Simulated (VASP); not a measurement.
Consider the following.

```
CuGaSe2
1.0
   -2.80137     2.80137     5.55517
    2.80137    -2.80137     5.55517
    2.80137     2.80137    -5.55517
Ga Cu Se
2 2 4
Direct
  0.24872   0.74125   0.48991
  0.50657   0.50231   0.01540
  0.75506   0.24078   0.49598
  0.99430   0.99598   0.98678
  0.13326   0.12863   0.50842
  0.86214   0.38010   0.99347
  0.62002   0.62358   0.50306
  0.37993   0.88737   0.00698
```

Method: PBE GGA, VASP's PBE PAW potentials (set 64) (plane waves; VASP). Run with 300 eV cut-off, 3×3×3 Γ-centred mesh shifted by (0.5, 0.5, 0.5), Fermi-Dirac smearing of 0.10 eV, potentials Ga_d Cu Se.

At this cut-off the stress carries a Pulay error, which pulls relaxed volumes low.

Which forces act on the atoms, in eV/Å?

| atom | Fx | Fy | Fz |
|---|---|---|---|
| Ga1 | 0.583 | -0.219 | -0.315 |
| Ga2 | 0.373 | -0.647 | 0.233 |
| Cu3 | 0.146 | 0.068 | 0.145 |
| Cu4 | 0.168 | 0.096 | 0.026 |
| Se5 | -0.199 | -0.507 | 0.039 |
| Se6 | -0.643 | 0.475 | 0.135 |
| Se7 | -0.220 | 0.807 | 0.318 |
| Se8 | -0.208 | -0.072 | -0.582 |

Give the stress tensor in GPa (positive for a compressed cell).

```
 2.81   0.05  -0.74
 0.05   2.87   1.29
-0.74   1.29   2.53
```
The pressure is its mean diagonal, 2.74 GPa.

The structure comes from a computed database's GaCuSe2 entry; how it stands against other phases isn't given here. The cell was not relaxed at this level, atoms are displaced from their ideal sites. The k-mesh is coarse (spacing up to 0.53 per Å, 2π included), so the numbers may not be converged in it.
